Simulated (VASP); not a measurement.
The system is CsRe.

```
CELL_PARAMETERS angstrom
0.00000 3.42230 3.42230
3.42230 0.00000 3.42230
3.42230 3.42230 0.00000
ATOMIC_POSITIONS crystal
Cs 0.25000 0.25000 0.25000
Re 0.50000 0.50000 0.50000
```

The cell was built by a generator and needn't be a form met in nature.

Base run:

| Quantity | Value |
| --- | --- |
| Program | VASP 6.6.1 |
| Functional | AM05 |
| Potentials or basis | VASP PAW PBE potentials, release 64 (Cs_sv, Re) |
| Cutoff | 520 eV |
| k mesh | 7 × 7 × 7 |
| Occupations | fermi-dirac, width 0.05 eV |
| Spin | no spin polarisation |

Its results: pressure -2.4 GPa.

**Question.** After a change of settings the same cell gave: pressure 0.1 GPa. Which change was it?
A. functional from AM05 to revPBE
B. functional from AM05 to LDA; potentials or basis from VASP PAW PBE potentials, release 64 (Cs_sv, Re) to VASP PAW LDA potentials, release 64 (Cs_sv, Re)
C. functional from AM05 to PBEsol
D. functional from AM05 to SCAN

**Answer.** A.

revPBE binds less tightly than AM05, so the same cell stands under more pressure.

Caveats: the PAW data sets were made with another functional, which shifts forces and pressure a little.

Time and hardware: 12 timed runs behind this (inputs of 2 atoms) took 68 s to 6.7 min of wall time each (median 96 s), on one MPI rank of Intel Xeon Platinum 8259CL (Skylake/Cascade Lake) or Intel Xeon Platinum 8488C (Sapphire Rapids). The hosts were shared, so the times are rough.
